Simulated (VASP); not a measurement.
# PrBrO (P4/nmm) in VASP: single point with PBE+U

Aim: the single point of PrBrO with PBE+U.

Everything below comes from runs of VASP 6.6.1. Logs are shortened: lines on timing, memory, paths and dates and some standing lists are left out, and cuts for length are marked.

**1. The cell of the first run**

Symmetry: P4/nmm, No. 129, tetragonal system. The conventional cell has a = 4.044 Å, b = 4.044 Å, c = 9.031 Å, α = 90.00°, β = 90.00°, γ = 90.00°. Pr (site symmetry 4mm) has 4 O at 2.36 Å within 3.1 Å. O (site symmetry -4m2) has 4 Pr at 2.36 Å and 4 O at 2.86 Å within 3.1 Å. Br (site symmetry 4mm) has 5 Pr at 3.30 to 4.07 Å and 4 O at 3.50 Å and 8 Br at 4.04 to 4.37 Å within 4.4 Å.

**2. Single point, PBE+U, collinear spin, ferromagnetic start**

Input file INCAR:

```
SYSTEM = PrBrO
ALGO = Normal ; EDIFF = 1E-7
ENCUT = 520 ; GGA = PE
ISIF = 2 ; ISMEAR = -1
ISPIN = 2 ; LASPH = .True.
LCHARG = .False. ; LDAU = .True.
LDAUJ = 0 0 0 ; LDAUL = 3 -1 -1
LDAUPRINT = 1 ; LDAUTYPE = 2
LDAUU = 6.84 0 0 ; LMAXMIX = 6
LORBIT = 11 ; LREAL = .False.
LWAVE = .False. ; MAGMOM = 2.08 2.08 -0.02 -0.02 -0.01 -0.01
NBANDS = 39 ; NELM = 150
PREC = Accurate ; SIGMA = 0.1
```

Input file KPOINTS:

```
k-points
0
Gamma
  6 6 3
  0 0 0
```

Input file POSCAR:

```
PrBrO
1.0
    4.0439200192      0.0000000000      0.0000000000
    0.0000000000      4.0439200192      0.0000000000
    0.0000000000      0.0000000000      9.0313408238
Pr O Br
2 2 2
Direct
    0.0000000000      0.5000000000      0.1338875895
    0.5000000000      0.0000000000      0.8661124105
    0.0000000000      0.0000000000      0.0000000000
    0.5000000000      0.5000000000      0.0000000000
    0.0000000000      0.5000000000      0.6832083953
    0.5000000000      0.0000000000      0.3167916047
```

Potentials or basis: VASP PAW PBE potentials, release 64 (Pr, O, Br).

The run is started by

```bash
> cat potpaw_PBE.64/Pr/POTCAR potpaw_PBE.64/O/POTCAR potpaw_PBE.64/Br/POTCAR > POTCAR
> mpirun -np 1 vasp_std > vasp.out
```

OUTCAR:

```text
SYSTEM = PrBrO
   EDIFF = 1E-7
   ENCUT = 520
   GGA = PE
   ISIF = 2
   ISMEAR = -1
   ISPIN = 2
   LASPH = .True.
   LORBIT = 11
   LREAL = .False.
   NELM = 150
   PREC = Accurate

 ion  position               nearest neighbor table
   1  0.000  0.500  0.134-   3 2.36   4 2.36   3 2.36   4 2.36
   2  0.500  0.000  0.866-   3 2.36   4 2.36   4 2.36   3 2.36
   3  0.000  0.000  0.000-   1 2.36   2 2.36   1 2.36   2 2.36
   4  0.500  0.500  0.000-   1 2.36   2 2.36   2 2.36   1 2.36
   5  0.000  0.500  0.683-
   6  0.500  0.000  0.317-

  LATTYP: Found a simple tetragonal cell.
 ALAT       =     4.0439200192
 C/A-ratio  =     2.2333134139

  Lattice vectors:

 A1 = (   4.0439200192,   0.0000000000,   0.0000000000)
 A2 = (   0.0000000000,   4.0439200192,   0.0000000000)
 A3 = (   0.0000000000,   0.0000000000,   9.0313408238)

Analysis of symmetry for initial positions (statically):
=====================================================================
 Subroutine PRICEL returns:
 Original cell was already a primitive cell.

 Routine SETGRP: Setting up the symmetry group for a
 simple tetragonal supercell.

 Subroutine GETGRP returns: Found 16 space group operations
 (whereof  8 operations were pure point group operations)
 out of a pool of 16 trial point group operations.

The static configuration has the point symmetry D_2d.
 The point group associated with its full space group is D_4h.

Analysis of symmetry for dynamics (positions and initial velocities):
=====================================================================
 Subroutine PRICEL returns:
 Original cell was already a primitive cell.

 Routine SETGRP: Setting up the symmetry group for a
 simple tetragonal supercell.

 Subroutine GETGRP returns: Found 16 space group operations
 (whereof  8 operations were pure point group operations)
 out of a pool of 16 trial point group operations.

The dynamic configuration has the point symmetry D_2d.
 The point group associated with its full space group is D_4h.

Analysis of structural, dynamic, and magnetic symmetry:
=====================================================================
 Subroutine PRICEL returns:
 Original cell was already a primitive cell.

 Routine SETGRP: Setting up the symmetry group for a
 simple tetragonal supercell.

 Subroutine GETGRP returns: Found 16 space group operations
 (whereof  8 operations were pure point group operations)
 out of a pool of 16 trial point group operations.

The overall configuration has the point symmetry D_2d.
 The point group associated with its full space group is D_4h.

 Subroutine INISYM returns: Found 16 space group operations
 (whereof  8 operations are pure point group operations),
 and found     1 'primitive' translations

----------------------------------------------------------------------------------------

                                     Primitive cell

  volume of cell :     147.6921

  direct lattice vectors                    reciprocal lattice vectors
     4.043920019  0.000000000  0.000000000     0.247284812  0.000000000  0.000000000
     0.000000000  4.043920019  0.000000000     0.000000000  0.247284812  0.000000000
     0.000000000  0.000000000  9.031340824     0.000000000  0.000000000  0.110725530

  length of vectors
     4.043920019  4.043920019  9.031340824     0.247284812  0.247284812  0.110725530

  position of ions in fractional coordinates (direct lattice)
     0.000000000  0.500000000  0.133887589
     0.500000000  0.000000000  0.866112411
[... 159 lines left out ...]
  o =  0.9805  v =  0.0000 -0.0000  0.0000 -0.0000  0.8332  0.0000 -0.5529  0.0000  0.0000  0.0000  0.0000  0.0000  0.0000  0.0000      0.0000  0.0000  0.0000  0.0000  0.0000  0.0000  0.0000  0.0000  0.0000  0.0000  0.0000  0.0000  0.0000  0.0000
  o =  0.9805  v = -0.5529  0.0000 -0.8332 -0.0000  0.0000 -0.0000 -0.0000  0.0000  0.0000  0.0000  0.0000  0.0000  0.0000  0.0000      0.0000  0.0000  0.0000  0.0000  0.0000  0.0000  0.0000  0.0000  0.0000  0.0000  0.0000  0.0000  0.0000  0.0000

atom =   2  type =  1  l = 3

 onsite density matrix

spin component  1

  0.3047  0.0000  0.4485  0.0000 -0.0000  0.0000 -0.0000
  0.0000  0.0085  0.0000 -0.0000 -0.0000 -0.0000 -0.0000
  0.4485  0.0000  0.6829 -0.0000  0.0000  0.0000  0.0000
  0.0000 -0.0000 -0.0000  0.0069 -0.0000  0.0000  0.0000
 -0.0000 -0.0000  0.0000 -0.0000  0.6829 -0.0000 -0.4485
  0.0000 -0.0000  0.0000  0.0000 -0.0000  0.0147 -0.0000
 -0.0000 -0.0000  0.0000  0.0000 -0.4485 -0.0000  0.3047

spin component  2

  0.0078 -0.0000  0.0003  0.0000  0.0000  0.0000 -0.0000
 -0.0000  0.0064 -0.0000 -0.0000  0.0000 -0.0000  0.0000
  0.0003 -0.0000  0.0034 -0.0000  0.0000  0.0000  0.0000
  0.0000 -0.0000 -0.0000  0.0057 -0.0000  0.0000 -0.0000
  0.0000  0.0000  0.0000 -0.0000  0.0034  0.0000 -0.0003
  0.0000 -0.0000  0.0000  0.0000  0.0000  0.0131 -0.0000
 -0.0000  0.0000  0.0000 -0.0000 -0.0003 -0.0000  0.0078

 occupancies and eigenvectors

  o =  0.0034  v =  0.0000  0.0000  0.0000  0.0000  0.0000  0.0000  0.0000  0.0000  0.0000 -0.0000 -0.0000 -0.9970  0.0000 -0.0769      0.0000  0.0000  0.0000  0.0000  0.0000  0.0000  0.0000  0.0000  0.0000  0.0000  0.0000  0.0000  0.0000  0.0000
  o =  0.0034  v =  0.0000  0.0000  0.0000  0.0000  0.0000  0.0000  0.0000  0.0769  0.0000 -0.9970 -0.0000 -0.0000 -0.0000  0.0000      0.0000  0.0000  0.0000  0.0000  0.0000  0.0000  0.0000  0.0000  0.0000  0.0000  0.0000  0.0000  0.0000  0.0000
  o =  0.0057  v =  0.0000  0.0000  0.0000  0.0000  0.0000  0.0000  0.0000  0.0000 -0.0000  0.0000 -1.0000  0.0000  0.0000  0.0000      0.0000  0.0000  0.0000  0.0000  0.0000  0.0000  0.0000  0.0000  0.0000  0.0000  0.0000  0.0000  0.0000  0.0000
  o =  0.0064  v =  0.0000  0.0000  0.0000  0.0000  0.0000  0.0000  0.0000  0.0000 -1.0000 -0.0000  0.0000 -0.0000  0.0000 -0.0000      0.0000  0.0000  0.0000  0.0000  0.0000  0.0000  0.0000  0.0000  0.0000  0.0000  0.0000  0.0000  0.0000  0.0000
  o =  0.0069  v = -0.0000  0.0000  0.0000  1.0000  0.0000 -0.0000  0.0000  0.0000  0.0000  0.0000  0.0000  0.0000  0.0000  0.0000      0.0000  0.0000  0.0000  0.0000  0.0000  0.0000  0.0000  0.0000  0.0000  0.0000  0.0000  0.0000  0.0000  0.0000
  o =  0.0071  v = -0.0000  0.0000  0.0000 -0.0000  0.5529  0.0000  0.8332  0.0000  0.0000  0.0000  0.0000  0.0000  0.0000  0.0000      0.0000  0.0000  0.0000  0.0000  0.0000  0.0000  0.0000  0.0000  0.0000  0.0000  0.0000  0.0000  0.0000  0.0000
  o =  0.0071  v =  0.8332 -0.0000 -0.5529  0.0000  0.0000  0.0000  0.0000  0.0000  0.0000  0.0000  0.0000  0.0000  0.0000  0.0000      0.0000  0.0000  0.0000  0.0000  0.0000  0.0000  0.0000  0.0000  0.0000  0.0000  0.0000  0.0000  0.0000  0.0000
  o =  0.0078  v =  0.0000  0.0000  0.0000  0.0000  0.0000  0.0000  0.0000 -0.9970  0.0000 -0.0769 -0.0000 -0.0000 -0.0000  0.0000      0.0000  0.0000  0.0000  0.0000  0.0000  0.0000  0.0000  0.0000  0.0000  0.0000  0.0000  0.0000  0.0000  0.0000
  o =  0.0078  v =  0.0000  0.0000  0.0000  0.0000  0.0000  0.0000  0.0000  0.0000  0.0000 -0.0000 -0.0000  0.0769 -0.0000 -0.9970      0.0000  0.0000  0.0000  0.0000  0.0000  0.0000  0.0000  0.0000  0.0000  0.0000  0.0000  0.0000  0.0000  0.0000
  o =  0.0085  v =  0.0000  1.0000 -0.0000 -0.0000  0.0000 -0.0000 -0.0000  0.0000  0.0000  0.0000  0.0000  0.0000  0.0000  0.0000      0.0000  0.0000  0.0000  0.0000  0.0000  0.0000  0.0000  0.0000  0.0000  0.0000  0.0000  0.0000  0.0000  0.0000
  o =  0.0131  v =  0.0000  0.0000  0.0000  0.0000  0.0000  0.0000  0.0000  0.0000  0.0000 -0.0000  0.0000  0.0000  1.0000 -0.0000      0.0000  0.0000  0.0000  0.0000  0.0000  0.0000  0.0000  0.0000  0.0000  0.0000  0.0000  0.0000  0.0000  0.0000
  o =  0.0147  v = -0.0000  0.0000  0.0000  0.0000 -0.0000  1.0000 -0.0000  0.0000  0.0000  0.0000  0.0000  0.0000  0.0000  0.0000      0.0000  0.0000  0.0000  0.0000  0.0000  0.0000  0.0000  0.0000  0.0000  0.0000  0.0000  0.0000  0.0000  0.0000
  o =  0.9805  v =  0.5529 -0.0000  0.8332  0.0000  0.0000  0.0000 -0.0000  0.0000  0.0000  0.0000  0.0000  0.0000  0.0000  0.0000      0.0000  0.0000  0.0000  0.0000  0.0000  0.0000  0.0000  0.0000  0.0000  0.0000  0.0000  0.0000  0.0000  0.0000
  o =  0.9805  v = -0.0000 -0.0000  0.0000 -0.0000  0.8332  0.0000 -0.5529  0.0000  0.0000  0.0000  0.0000  0.0000  0.0000  0.0000      0.0000  0.0000  0.0000  0.0000  0.0000  0.0000  0.0000  0.0000  0.0000  0.0000  0.0000  0.0000  0.0000  0.0000

 number of electron      52.0000000 magnetization       4.0000075

 Free energy of the ion-electron system (eV)
  ---------------------------------------------------
  ext. energy  EPLUGINS =         0.00000000
  ---------------------------------------------------
  free energy    TOTEN  =       -40.14199508 eV

  energy without entropy =      -40.14199508  energy(sigma->0) =      -40.14199508

 E-fermi :   3.8819     XC(G=0):  -9.0097

 val. band max:        1.6690677466   @ k =   0.0000   0.0000   0.0000
 cond. band min:       5.8638024626   @ k =   0.0000   0.0000   0.0000
 fundamental gap:      4.1947347159
 Fermi energy:         3.8818546136

 spin component 1

 k-point     1 :       0.0000    0.0000    0.0000
  band No.  band energies     occupation
      1     -32.5136      1.00000
      2     -32.3939      1.00000
      3     -16.2690      1.00000
      4     -14.5101      1.00000
      5     -14.5101      1.00000
      6     -14.2217      1.00000
[... 809 lines left out ...]
     37       7.1794      0.00000
     38       7.2769      0.00000
 Fermi energy:         3.8818546136

 spin component 2

 k-point     1 :       0.0000    0.0000    0.0000
  band No.  band energies     occupation
      1     -31.6208      1.00000
      2     -31.4877      1.00000
      3     -15.9715      1.00000
      4     -14.0467      1.00000
      5     -13.9259      1.00000
      6     -13.9259      1.00000
[... 809 lines left out ...]
     37       8.1918      0.00000
     38       8.1919      0.00000
 [bands above 38 left out]

------------------------ aborting loop because EDIFF is reached ----------------------------------------

  FORCE on cell =-STRESS in cart. coord.  units (eV):
  Direction    XX          YY          ZZ          XY          YZ          ZX
  --------------------------------------------------------------------------------------
  -------------------------------------------------------------------------------------
  Total       -0.3141757     -0.3141757      0.1784324      0.0000000      0.0000000      0.0000000
  in kB       -3.4082056     -3.4082056      1.9356508      0.0000000      0.0000000      0.0000000
  external PRESSURE =      -1.6269201 kB  Pullay stress =       0.0000000 kB

 VOLUME and BASIS-vectors are now :
 -----------------------------------------------------------------------------
  energy-cutoff  :      520.00
  volume of cell :      147.69
      direct lattice vectors                 reciprocal lattice vectors
     4.043920019  0.000000000  0.000000000     0.247284812  0.000000000  0.000000000
     0.000000000  4.043920019  0.000000000     0.000000000  0.247284812  0.000000000
     0.000000000  0.000000000  9.031340824     0.000000000  0.000000000  0.110725530

 POSITION                                       TOTAL-FORCE (eV/Angst)
 -----------------------------------------------------------------------------------
      0.00000      2.02196      1.20918         0.000000     -0.000000      0.135291
      2.02196      0.00000      7.82216         0.000000     -0.000000     -0.135291
      0.00000      0.00000      0.00000         0.000000     -0.000000     -0.000000
      2.02196      2.02196      0.00000        -0.000000      0.000000     -0.000000
      0.00000      2.02196      6.17029         0.000000      0.000000      0.008896
      2.02196      0.00000      2.86105         0.000000     -0.000000     -0.008896
 -----------------------------------------------------------------------------------
    total drift:                                0.000000      0.000000      0.000000

  FREE ENERGIE OF THE ION-ELECTRON SYSTEM (eV)
  ---------------------------------------------------
  free  energy   TOTEN  =       -40.1419950765 eV

  energy  without entropy=      -40.1419950760  energy(sigma->0) =      -40.14199508

 total charge

# of ion       s       p       d       f       tot
--------------------------------------------------
    1        1.957   5.383   0.464   2.049   9.853
    2        1.957   5.383   0.464   2.049   9.853
    3        1.565   3.477   0.000   0.000   5.041
    4        1.565   3.477   0.000   0.000   5.041
    5        1.606   3.273   0.006   0.000   4.885
    6        1.606   3.273   0.006   0.000   4.885
--------------------------------------------------
tot         10.254  24.267   0.939   4.097  39.557

 magnetization (x)

# of ion       s       p       d       f       tot
--------------------------------------------------
    1       -0.019  -0.041   0.015   1.956   1.911
    2       -0.019  -0.041   0.015   1.956   1.911
    3       -0.001  -0.016   0.000   0.000  -0.017
    4       -0.001  -0.016   0.000   0.000  -0.017
    5       -0.000  -0.007   0.000   0.000  -0.007
    6       -0.000  -0.007   0.000   0.000  -0.007
--------------------------------------------------
tot         -0.041  -0.129   0.030   3.911   3.772
```

Wall time 17 min (1 thread of Intel Xeon Platinum 8488C (Sapphire Rapids), shared host); peak memory 0.43 GiB.

What came out:

| Item | Value |
| --- | --- |
| Free energy | -40.1420 eV |
| Pressure | -0.2 GPa |
| Largest force | 0.135 eV/Å |
| Band gap on the k mesh | 4.19 eV |
| Net moment | 4.00 μB per cell |
| Site moments | Pr +1.91; O -0.02; Br -0.01 μB |
| Valence electrons inside the program's atomic spheres | Pr 9.85; O 5.04; Br 4.88 |

Forces in eV/Å, atoms in the order of the input:
```
Pr   0.000  0.000  0.135
Pr   0.000  0.000 -0.135
O    0.000  0.000  0.000
O    0.000  0.000  0.000
Br   0.000  0.000  0.009
Br   0.000  0.000 -0.009
```

Stress tensor (GPa, compression positive):
```
-0.34  0.00  0.00
 0.00 -0.34  0.00
 0.00  0.00  0.19
```

Levels at points of the mesh, in eV from the valence-band top:
Spin up:
```csv
k point,band 25,band 26,band 27,band 28,band 29,band 30,band 31,band 32
"(0.00, 0.00, 0.00)",-0.53,-0.04,-0.04,-0.01,4.19,4.57,4.65,4.75
"(0.50, 0.00, 0.00)",-0.54,-0.54,-0.49,-0.49,4.69,4.69,4.87,4.87
"(0.50, 0.50, 0.00)",-0.60,-0.60,-0.22,-0.22,4.84,4.84,4.98,4.98
```
Spin down:
```tsv
k point	band 20	band 21	band 22	band 23	band 24	band 25	band 26	band 27	band 28	band 29
(0.00, 0.00, 0.00)	-0.62	-0.62	-0.04	-0.04	0.00	4.55	4.79	4.94	5.22	5.40
(0.50, 0.00, 0.00)	-0.88	-0.65	-0.65	-0.53	-0.53	5.25	5.25	5.26	5.26	5.95
(0.50, 0.50, 0.00)	-0.88	-0.72	-0.72	-0.58	-0.58	5.25	5.25	5.77	5.77	5.97
```

Eigenvalues of the final occupation matrices:
| site | spin | trace | eigenvalues |
| --- | --- | --- | --- |
| site 1 f | 1 | 2.01 | 0.01 0.01 0.01 0.01 0.01 0.98 0.98 |
| site 1 f | 2 | 0.05 | 0.00 0.00 0.01 0.01 0.01 0.01 0.01 |
| site 2 f | 1 | 2.01 | 0.01 0.01 0.01 0.01 0.01 0.98 0.98 |
| site 2 f | 2 | 0.05 | 0.00 0.00 0.01 0.01 0.01 0.01 0.01 |

Caveat: the magnetic or orbital state may not be the lowest; spin-orbit coupling is left out, which moves the levels of the heavy elements. A k mesh can miss the band edges.
